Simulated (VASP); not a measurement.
Method: LDA (Ceperley-Alder, Perdew-Zunger), VASP's LDA PAW potentials (set 64) (plane waves; VASP 6.6.1).

VASP ran on this input.

### INCAR
```
SYSTEM = TiO2
PREC = Accurate; ENCUT = 400; LREAL = F
LASPH = T
EDIFF = 1E-6; NELM = 100; ALGO = Normal
LMAXMIX = 4
ISMEAR = 0; SIGMA = 0.05
ISIF = 2
LWAVE = F; LCHARG = F
DIPOL = 0.5 0.5 0.51
LDIPOL = T; IDIPOL = 3
```

KPOINTS:
```
Automatic mesh
0
Gamma
4 4 1
0 0 0
```

File POSCAR:
```
TiO2
3.782540
  1.0000000000   0.0000000000   0.0000000000
  0.0000000000   1.0000000000   0.0000000000
  0.0000000000   0.0000000000   5.0767473708
Ti O
4 8
Cart
 -0.0095630000   0.0012900000   3.7358565482
 -0.0022580000   0.4951940000   1.8469816145
  0.4898990000   0.5022590000   2.4885047960
  0.4983000000  -0.0017570000   3.1294644585
  0.0080450000   0.4975750000   2.3835278138
 -0.0022330000   0.0107760000   1.7389788909
  0.5049730000   0.5093240000   1.9592284988
  0.0030800000   0.4872340000   1.3165985864
  0.4988430000   0.0022450000   3.6414747379
  0.5049060000   0.4951390000   3.0158265454
  0.0036620000  -0.0059030000   3.2279990483
  0.5023440000   0.0066240000   2.5934411641
```

POTCAR, in this order: Ti_sv O (LDA.64 set). Program: vasp_std.

Output of the run:

**OSZICAR**
```
       N       E                     dE             d eps       ncg     rms          rms(c)
DAV:   1     0.120432723644E+04    0.12043E+04   -0.43807E+04  1244   0.143E+03
DAV:   2     0.548525870072E+02   -0.11495E+04   -0.11141E+04  1422   0.474E+02
DAV:   3    -0.130520803252E+03   -0.18537E+03   -0.18314E+03  1548   0.193E+02
DAV:   4    -0.145419183560E+03   -0.14898E+02   -0.14873E+02  1808   0.516E+01
DAV:   5    -0.146680125687E+03   -0.12609E+01   -0.12607E+01  1688   0.109E+01    0.446E+01
DAV:   6    -0.290281574412E+03   -0.14360E+03   -0.14305E+03  1996   0.145E+02    0.856E+01
DAV:   7    -0.120201947066E+03    0.17008E+03   -0.20397E+03  1934   0.127E+02    0.601E+01
DAV:   8    -0.115735961223E+03    0.44660E+01   -0.55354E+02  1734   0.107E+02    0.204E+01
DAV:   9    -0.111243455085E+03    0.44925E+01   -0.64473E+01  1592   0.379E+01    0.143E+01
DAV:  10    -0.109424664374E+03    0.18188E+01   -0.12766E+01  1743   0.174E+01    0.112E+01
DAV:  11    -0.110827629835E+03   -0.14030E+01   -0.11213E+01  1744   0.140E+01    0.262E+01
DAV:  12    -0.107863409125E+03    0.29642E+01   -0.50711E+00  1552   0.700E+00    0.917E+00
DAV:  13    -0.107509906361E+03    0.35350E+00   -0.42440E-01  1648   0.293E+00    0.747E+00
DAV:  14    -0.107072006913E+03    0.43790E+00   -0.74415E-01  1632   0.572E+00    0.377E+00
DAV:  15    -0.107062049988E+03    0.99569E-02   -0.27702E-01  1528   0.271E+00    0.416E+00
DAV:  16    -0.107041938043E+03    0.20112E-01   -0.52460E-01  1632   0.346E+00    0.412E+00
DAV:  17    -0.106924598855E+03    0.11734E+00   -0.23068E-01  1640   0.212E+00    0.181E+00
DAV:  18    -0.106925466121E+03   -0.86727E-03   -0.40928E-02  1608   0.164E+00    0.120E+00
DAV:  19    -0.106925606322E+03   -0.14020E-03   -0.13703E-02  1591   0.110E+00    0.152E+00
DAV:  20    -0.106916760025E+03    0.88463E-02   -0.63842E-03  1607   0.452E-01    0.953E-01
DAV:  21    -0.106915583972E+03    0.11761E-02   -0.44890E-03  1663   0.471E-01    0.109E+00
DAV:  22    -0.106910844470E+03    0.47395E-02   -0.20958E-03  1503   0.226E-01    0.724E-01
DAV:  23    -0.106908253992E+03    0.25905E-02   -0.75439E-04  1576   0.161E-01    0.605E-01
DAV:  24    -0.106905900413E+03    0.23536E-02   -0.90902E-04  1447   0.188E-01    0.434E-01
DAV:  25    -0.106905374688E+03    0.52573E-03   -0.25171E-04  1696   0.895E-02    0.366E-01
DAV:  26    -0.106904722054E+03    0.65263E-03   -0.15007E-04  1664   0.100E-01    0.275E-01
DAV:  27    -0.106904059570E+03    0.66248E-03   -0.92669E-04  1559   0.238E-01    0.162E-01
DAV:  28    -0.106904040317E+03    0.19253E-04   -0.25104E-04  1672   0.749E-02    0.611E-02
DAV:  29    -0.106904349846E+03   -0.30953E-03   -0.24876E-04  1567   0.116E-01    0.196E-01
DAV:  30    -0.106904223401E+03    0.12644E-03   -0.12115E-04  1608   0.683E-02    0.560E-02
DAV:  31    -0.106904352857E+03   -0.12946E-03   -0.54012E-05  1535   0.529E-02    0.144E-01
DAV:  32    -0.106904304220E+03    0.48637E-04   -0.15570E-05  1484   0.272E-02    0.653E-02
DAV:  33    -0.106904292946E+03    0.11274E-04   -0.44798E-06  1278   0.166E-02    0.413E-02
DAV:  34    -0.106904299422E+03   -0.64759E-05   -0.31261E-06   892   0.106E-02    0.225E-02
DAV:  35    -0.106904307148E+03   -0.77258E-05   -0.73317E-06  1220   0.145E-02    0.216E-02
DAV:  36    -0.106904315496E+03   -0.83479E-05   -0.28897E-06  1029   0.956E-03    0.192E-02
DAV:  37    -0.106904317060E+03   -0.15640E-05   -0.83323E-07   855   0.486E-03    0.170E-02
DAV:  38    -0.106904317450E+03   -0.39014E-06   -0.32874E-07   687   0.426E-03
   1 F= -.10690432E+03 E0= -.10689191E+03  d E =-.248098E-01
```

OUTCAR:
```
------------------------ aborting loop because EDIFF is reached ----------------------------------------
  FORCE on cell =-STRESS in cart. coord.  units (eV):
  Direction    XX          YY          ZZ          XY          YZ          ZX
  --------------------------------------------------------------------------------------
  Total       -8.8216618    -15.9058908    -16.4080558     -0.0251809      0.9495821      0.4271539
  in kB      -51.4428292    -92.7539551    -95.6822913     -0.1468404      5.5374137      2.4909143
  external PRESSURE =     -79.9596919 kB  Pullay stress =       0.0000000 kB
  volume of cell :      274.75
      direct lattice vectors                 reciprocal lattice vectors
     3.782540000  0.000000000  0.000000000     0.264372617  0.000000000  0.000000000
     0.000000000  3.782540000  0.000000000     0.000000000  0.264372617  0.000000000
     0.000000000  0.000000000 19.203000000     0.000000000  0.000000000  0.052075197
 POSITION                                       TOTAL-FORCE (eV/Angst)
 -----------------------------------------------------------------------------------
      3.74637      0.00488     14.13103         0.323877     -0.032263     -2.466066
      3.77400      1.87309      6.98628         0.222989      0.190535     -3.509229
      1.85306      1.89981      9.41287         0.064038      0.107431     -2.352856
      1.88484      3.77589     11.83732         0.222097      0.037430     -3.467255
      0.03043      1.88210      9.01579        -0.199834      0.063260      0.711324
      3.77409      0.04076      6.57776         0.044177     -0.010422      0.066884
      1.91008      1.92654      7.41086        -0.200929      0.029500      1.495230
      0.01165      1.84298      4.98009        -0.009302     -0.225038      2.962087
      1.88689      0.00849     13.77402        -0.091286      0.017859      2.098199
      1.90983      1.87288     11.40748        -0.029928      0.314286      1.122085
      0.01385      3.76021     12.21004        -0.376358      0.012610      1.803956
      1.90014      0.02506      9.80979         0.030459     -0.505189      1.535641
 -----------------------------------------------------------------------------------
    total drift:                                0.002577     -0.001220      0.002518
  FREE ENERGIE OF THE ION-ELECTRON SYSTEM (eV)
  ---------------------------------------------------
  free  energy   TOTEN  =      -106.9043174500 eV

  energy  without entropy=     -106.8795076200  energy(sigma->0) =     -106.89191253
```
(Selected blocks of OUTCAR.)

At this cut-off the stress carries a Pulay error, which pulls relaxed volumes low. The cell holds a wide vacuum, so values per volume refer to the whole cell.

The cell is an unrelaxed slab cut from anatase, with vacuum and with its atoms displaced slightly from their sites. One face ends in titanium and the other in singly bonded oxygen, so the slab is polar. Run without spin polarization, it comes out metallic on this mesh, unlike bulk anatase, which is an insulator.
